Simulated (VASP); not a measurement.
Method: revPBE GGA, VASP's PBE PAW potentials (set 64) (plane waves; VASP).

A VASP calculation is set up with these files.

File KPOINTS:
```
k-points along high-symmetry lines
15
Line-mode
Reciprocal
  0.000000   0.000000   0.000000 ! GAMMA
  0.500000  -0.500000   0.500000 ! H

  0.500000  -0.500000   0.500000 ! H
  0.000000  -0.000000   0.500000 ! N

  0.000000  -0.000000   0.500000 ! N
  0.000000   0.000000   0.000000 ! GAMMA

  0.000000   0.000000   0.000000 ! GAMMA
  0.250000   0.250000   0.250000 ! P

  0.250000   0.250000   0.250000 ! P
  0.500000  -0.500000   0.500000 ! H

  0.250000   0.250000   0.250000 ! P
  0.000000  -0.000000   0.500000 ! N
```

### INCAR
```
# general
SYSTEM = K
PREC   = Accurate
ENCUT  = 520
LREAL  = .False.
LASPH  = .True.
ICHARG = 11

# electronic loop
EDIFF  = 1E-7
NELM   = 100
ALGO   = Normal

# smearing
ISMEAR = 0
SIGMA  = 0.05

# functional
GGA    = RE

# output
LWAVE  = .False.
LCHARG = .False.
LORBIT = 11
```

File POSCAR:
```
K
1
   -2.7028908234     2.7028908234     2.7028908234
    2.7028908234    -2.7028908234     2.7028908234
    2.7028908234     2.7028908234    -2.7028908234
K
1
Direct
  0.0000000000   0.0000000000   0.0000000000
```

POTCAR, in this order: K_sv (PBE.64 set). Program: vasp_std. Read from the step before: CHGCAR.

The resulting files:

OSZICAR:
```
       N       E                     dE             d eps       ncg     rms          rms(c)
DAV:   1     0.457894262069E+02    0.45789E+02   -0.36451E+03  1440   0.850E+02
DAV:   2     0.370422950941E+00   -0.45419E+02   -0.45123E+02  1472   0.213E+02
DAV:   3    -0.100359378300E+01   -0.13740E+01   -0.13703E+01  2376   0.342E+01
DAV:   4    -0.103768945646E+01   -0.34096E-01   -0.34089E-01  2112   0.392E+00
DAV:   5    -0.103825263416E+01   -0.56318E-03   -0.56317E-03  2440   0.324E-01
DAV:   6    -0.103825456445E+01   -0.19303E-05   -0.19303E-05  2248   0.213E-02
DAV:   7    -0.103825458056E+01   -0.16114E-07   -0.16158E-07  2520   0.154E-03
   1 F= -.10382546E+01 E0= -.10374133E+01  d E =-.168259E-02
```

### OUTCAR
```
 val. band max:        0.4064844294   @ k =   0.3571  -0.3571   0.3571

 cond. band min:       0.4251641984   @ k =   0.0714   0.0714   0.4286



 k-point     1 :       0.0000    0.0000    0.0000
  band No.  band energies     occupation
      1     -32.4344      2.00000
      2     -15.8566      2.00000
      3     -15.8566      2.00000
      4     -15.8566      2.00000
      5      -2.2126      2.00000
      6       4.1067      0.00000
      7       4.1067      0.00000
      8       4.1068      0.00000

 k-point     2 :       0.0357   -0.0357    0.0357
  band No.  band energies     occupation
      1     -32.4344      2.00000
      2     -15.8574      2.00000
      3     -15.8570      2.00000
      4     -15.8570      2.00000
      5      -2.1827      2.00000
      6       4.0678      0.00000
      7       4.0678      0.00000
      8       4.1250      0.00000

 k-point     3 :       0.0714   -0.0714    0.0714
  band No.  band energies     occupation
      1     -32.4342      2.00000
      2     -15.8598      2.00000
      3     -15.8583      2.00000
      4     -15.8583      2.00000
      5      -2.0934      2.00000
      6       3.9631      0.00000
      7       3.9631      0.00000
      8       4.1791      0.00000

 k-point     4 :       0.1071   -0.1071    0.1071
  band No.  band energies     occupation
      1     -32.4338      2.00000
      2     -15.8636      2.00000
      3     -15.8604      2.00000
      4     -15.8604      2.00000
      5      -1.9460      2.00000
      6       3.8199      0.00000
      7       3.8199      0.00000
      8       4.1742      0.00000

 k-point     5 :       0.1429   -0.1429    0.1429
  band No.  band energies     occupation
      1     -32.4334      2.00000
      2     -15.8682      2.00000
      3     -15.8632      2.00000
      4     -15.8632      2.00000
      5      -1.7425      2.00000
      6       3.6650      0.00000
      7       3.6651      0.00000
      8       3.7730      0.00000
...
```

The density is held fixed in this step, so its total energy and stress have no physical meaning. K is a metal: its half-filled band crosses the Fermi level, and the small gap between the printed band edges only reflects the spacing of the k-points along the path. The occupations and band edges come from filling the path's k-points alone, which don't sample the zone evenly, so they don't give the true Fermi level. That has to be taken from a self-consistent run on a regular mesh.

The compound is K in the bcc structure. It was relaxed first, which changed the volume by +7 %.
